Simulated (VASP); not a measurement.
Output of a VASP run:

OUTCAR:
```
 ion  position               nearest neighbor table
   1  0.750  0.250  0.500-   3 2.14   4 2.14   5 2.14   6 2.14
   2  0.000  0.000  0.000-   3 2.14   4 2.14   5 2.14   6 2.14
   3  0.097  0.125  0.472-   1 2.14   2 2.14
   4  0.875  0.347  0.972-   1 2.14   2 2.14
   5  0.653  0.625  0.528-   1 2.14   2 2.14
   6  0.375  0.903  0.028-   1 2.14   2 2.14
  LATTYP: Found a body centered tetragonal cell.
 ALAT       =     5.5498411768
 C/A-ratio  =     1.5382431988
 Subroutine PRICEL returns:
 Original cell was already a primitive cell.
 Subroutine GETGRP returns: Found  8 space group operations
The static configuration has the point symmetry S_4 .
 The point group associated with its full space group is D_2d.
The dynamic configuration has the point symmetry S_4 .
 Subroutine INISYM returns: Found  8 space group operations
 Subroutine IBZKPT returns following result:
 Found     18 irreducible k-points:

 Following reciprocal coordinates:
            Coordinates               Weight
  0.000000  0.000000  0.000000      1.000000
  0.200000 -0.000000  0.000000      8.000000
  0.400000  0.000000  0.000000      8.000000
  0.200000  0.200000  0.000000      8.000000
  0.400000  0.200000  0.000000     16.000000
 -0.400000  0.200000  0.000000     16.000000
 -0.200000  0.200000  0.000000      4.000000
  0.400000  0.400000  0.000000      8.000000
 -0.400000  0.400000  0.000000      4.000000
  0.200000  0.200000  0.200000      8.000000
 -0.200000  0.200000  0.200000      4.000000
 -0.400000  0.400000  0.200000      8.000000
 -0.200000  0.400000  0.200000      8.000000
 -0.400000 -0.400000  0.200000      8.000000
 -0.200000 -0.400000  0.200000      8.000000
 -0.200000 -0.200000  0.200000      2.000000
 -0.400000  0.400000  0.400000      4.000000
 -0.400000 -0.400000  0.400000      2.000000
   k-points           NKPTS =     18   k-points in BZ     NKDIM =     18   number of bands    NBANDS=     20
   number of dos      NEDOS =    301   number of ions     NIONS =      6
   total plane-waves  NPLWV =  64000
   dimension x,y,z NGX =    40 NGY =   40 NGZ =   40
   dimension x,y,z NGXF=    80 NGYF=   80 NGZF=   80
   ions per type =               2   4
   PREC   = accura    normal or accurate (medium, high low for compatibility)
   ISTART =      0    job   : 0-new  1-cont  2-samecut
   ICHARG =      2    charge: 1-file 2-atom 10-const
   ISPIN  =      1    spin polarized calculation?
   LNONCOLLINEAR =      F non collinear calculations
   LSORBIT =      F    spin-orbit coupling
   INIWAV =      1    electr: 0-lowe 1-rand  2-diag
   ENCUT  =  400.0 eV  29.40 Ry    5.42 a.u.   9.46  9.46  9.46*2*pi/ulx,y,z
   NELM   =    100;   NELMIN=  2; NELMDL= -5     # of ELM steps
   EDIFF  = 0.1E-05   stopping-criterion for ELM
   LREAL  =      F    real-space projection
   NLSPLINE    = F    spline interpolate recip. space projectors
   LMAXMIX     =    2 max onsite mixed and CHGCAR
   VOSKOWN=      0    Vosko Wilk Nusair interpolation
   EDIFFG = -.2E-01   stopping-criterion for IOM
   NSW    =     60    number of steps for IOM
   NBLOCK =      1;   KBLOCK =     60    inner block; outer block
   IBRION =      2    ionic relax: 0-MD 1-quasi-New 2-CG
   NFREE  =      1    steps in history (QN), initial steepest desc. (CG)
   ISIF   =      3    stress and relaxation
   ISYM   =      2    0-nonsym 1-usesym 2-fastsym
   TEIN   =    0.0    initial temperature
   TEBEG  =    0.0;   TEEND  =   0.0 temperature during run
   SMASS  =  -3.00    Nose mass-parameter (am)
   PSTRESS=    0.0 pullay stress
   NELECT =      32.0000    total number of electrons
   EFERMI =   0.00;   METHOD = LEGACY
   ISMEAR =     0;   SIGMA  =   0.05  broadening in eV -4-tet -1-fermi 0-gaus
   IALGO  =     38    algorithm
   LDIAG  =      T    sub-space diagonalisation (order eigenvalues)
   IMIX   =      4    mixing-type and parameters
     AMIX     =   0.40;   BMIX     =  1.00
     AMIX_MAG =   1.60;   BMIX_MAG =  1.00
     AMIN     =   0.10
...
```

**OSZICAR**
```
...
DAV:   3    -0.540501987755E+02    0.36105E-04   -0.85843E-04   908   0.234E-01    0.144E-01
DAV:   4    -0.540501763633E+02    0.22412E-04   -0.74389E-04   844   0.181E-01    0.359E-02
DAV:   5    -0.540501776407E+02   -0.12774E-05   -0.99409E-05   800   0.892E-02    0.166E-02
DAV:   6    -0.540501937592E+02   -0.16119E-04   -0.65366E-05   796   0.650E-02    0.174E-02
DAV:   7    -0.540501993103E+02   -0.55511E-05   -0.20175E-05   792   0.407E-02    0.611E-03
DAV:   8    -0.540502022086E+02   -0.28983E-05   -0.35919E-06   692   0.170E-02    0.136E-03
DAV:   9    -0.540502018279E+02    0.38063E-06   -0.59789E-07   436   0.752E-03
   2 F= -.54050202E+02 E0= -.54050202E+02  d E =-.506726E-02
       N       E                     dE             d eps       ncg     rms          rms(c)
DAV:   1    -0.540502318107E+02   -0.29602E-04   -0.67097E-03   780   0.474E-01    0.748E-02
DAV:   2    -0.540502680908E+02   -0.36280E-04   -0.42739E-04   868   0.131E-01    0.291E-02
DAV:   3    -0.540502670899E+02    0.10009E-05   -0.14315E-05   900   0.302E-02    0.195E-02
DAV:   4    -0.540502672012E+02   -0.11130E-06   -0.12118E-05   844   0.230E-02    0.470E-03
DAV:   5    -0.540502670069E+02    0.19434E-06   -0.14795E-06   456   0.111E-02
   3 F= -.54050267E+02 E0= -.54050267E+02  d E =-.513244E-02
       N       E                     dE             d eps       ncg     rms          rms(c)
DAV:   1    -0.540565724904E+02   -0.63053E-02   -0.24192E-01   748   0.271E+00    0.377E-01
DAV:   2    -0.540549321269E+02    0.16404E-02   -0.13055E-02   852   0.716E-01    0.247E-01
DAV:   3    -0.540543062574E+02    0.62587E-03   -0.13444E-03   796   0.235E-01    0.973E-02
DAV:   4    -0.540542349923E+02    0.71265E-04   -0.42244E-04   832   0.128E-01    0.785E-02
DAV:   5    -0.540542252351E+02    0.97571E-05   -0.15078E-04   776   0.125E-01    0.187E-02
DAV:   6    -0.540542077325E+02    0.17503E-04   -0.21410E-04   744   0.137E-01    0.134E-02
DAV:   7    -0.540542029933E+02    0.47393E-05   -0.27853E-05   784   0.454E-02    0.991E-03
DAV:   8    -0.540542003330E+02    0.26602E-05   -0.31929E-06   688   0.195E-02    0.218E-03
DAV:   9    -0.540542017520E+02   -0.14190E-05   -0.13033E-06   468   0.117E-02    0.600E-04
DAV:  10    -0.540542019005E+02   -0.14854E-06   -0.20893E-07   412   0.412E-03
   4 F= -.54054202E+02 E0= -.54054202E+02  d E =-.393489E-02
       N       E                     dE             d eps       ncg     rms          rms(c)
DAV:   1    -0.540680954410E+02   -0.13894E-01   -0.11581E+00   748   0.591E+00    0.814E-01
DAV:   2    -0.540605597053E+02    0.75357E-02   -0.62529E-02   848   0.157E+00    0.541E-01
DAV:   3    -0.540575162619E+02    0.30434E-02   -0.63771E-03   800   0.508E-01    0.219E-01
DAV:   4    -0.540572132070E+02    0.30305E-03   -0.21228E-03   816   0.289E-01    0.166E-01
DAV:   5    -0.540570001454E+02    0.21306E-03   -0.80839E-04   780   0.290E-01    0.421E-02
DAV:   6    -0.540570993417E+02   -0.99196E-04   -0.11553E-03   744   0.317E-01    0.304E-02
DAV:   7    -0.540570817202E+02    0.17621E-04   -0.13248E-04   792   0.992E-02    0.228E-02
DAV:   8    -0.540570674606E+02    0.14260E-04   -0.14748E-05   840   0.413E-02    0.604E-03
DAV:   9    -0.540570745133E+02   -0.70528E-05   -0.73029E-06   784   0.284E-02    0.201E-03
DAV:  10    -0.540570755972E+02   -0.10839E-05   -0.90105E-07   464   0.928E-03    0.188E-03
DAV:  11    -0.540570756005E+02   -0.33342E-08   -0.10241E-07   432   0.277E-03
   5 F= -.54057076E+02 E0= -.54057076E+02  d E =-.680859E-02
```

File OUTCAR:
```
------------------------ aborting loop because EDIFF is reached ----------------------------------------
  FORCE on cell =-STRESS in cart. coord.  units (eV):
  Direction    XX          YY          ZZ          XY          YZ          ZX
  --------------------------------------------------------------------------------------
  Total       -0.0577433     -0.0577433     -0.0895980      0.0000000      0.0000000      0.0000000
  in kB       -0.6909516     -0.6909516     -1.0721216      0.0000000      0.0000000      0.0000000
  external PRESSURE =      -0.8180082 kB  Pullay stress =       0.0000000 kB
  volume of cell :      133.90
      direct lattice vectors                 reciprocal lattice vectors
    -2.771887023  2.771887023  4.356661813     0.000000000  0.180382532  0.114766769
     2.771887023 -2.771887023  4.356661813     0.180382532  0.000000000  0.114766769
     2.771887023  2.771887023 -4.356661813     0.180382532  0.180382532  0.000000000
 POSITION                                       TOTAL-FORCE (eV/Angst)
 -----------------------------------------------------------------------------------
     -0.00000      2.77189      2.17833        -0.000000     -0.000000      0.000000
      0.00000     -0.00000      0.00000        -0.000000     -0.000000     -0.000000
      1.38594      1.20732     -1.08917        -0.000000     -0.004877      0.000000
      1.20732      4.15783      1.08917        -0.004877     -0.000000      0.000000
      1.38594      1.56456      3.26750        -0.000000      0.004877     -0.000000
      1.56456     -1.38594      5.44583         0.004877     -0.000000     -0.000000
 -----------------------------------------------------------------------------------
    total drift:                               -0.000001     -0.000001     -0.000002
  FREE ENERGIE OF THE ION-ELECTRON SYSTEM (eV)
  ---------------------------------------------------
  free  energy   TOTEN  =       -54.0570756005 eV

  energy  without entropy=      -54.0570756005  energy(sigma->0) =      -54.05707560

 reached required accuracy - stopping structural energy minimisation
```
(Selected blocks of OUTCAR.)

### POSCAR
```
SiS2
1
   -2.7749205884     2.7749205884     4.2685027224
    2.7749205884    -2.7749205884     4.2685027224
    2.7749205884     2.7749205884    -4.2685027224
Si S
2 4
Direct
  0.7500000000   0.2500000000   0.5000000000
  0.0000000000   0.0000000000   0.0000000000
  0.0970107796   0.1250000000   0.4720107796
  0.8750000000   0.3470107796   0.9720107796
  0.6529892204   0.6250000000   0.5279892204
  0.3750000000   0.9029892204   0.0279892204
```

### Question
Reconstruct the remaining input files.

### Answer
One answer among several that fit: the input of the run itself, r2SCAN meta-GGA, plane waves, VASP's PBE PAW potentials (set 64).

### INCAR
```
ALGO = Normal
EDIFF = 1E-6
EDIFFG = -0.02
ENCUT = 400
IBRION = 2
ISIF = 3
ISMEAR = 0
LASPH = T
LCHARG = F
LMIXTAU = T
LREAL = F
LWAVE = F
METAGGA = R2SCAN
NELM = 100
NSW = 60
PREC = Accurate
SIGMA = 0.05
SYSTEM = SiS2
```

### KPOINTS
```
Automatic mesh
0
gamma
  5 5 5
```

POTCAR, in this order: Si S (PBE.64 set). Program: vasp_std.

The structure comes from a computed database's SiS2 entry (I-42d); how it stands against other phases isn't given here. This run relaxes it. Symmetry was kept, so distortions that lower it aren't found. The start is the result of an earlier pass.
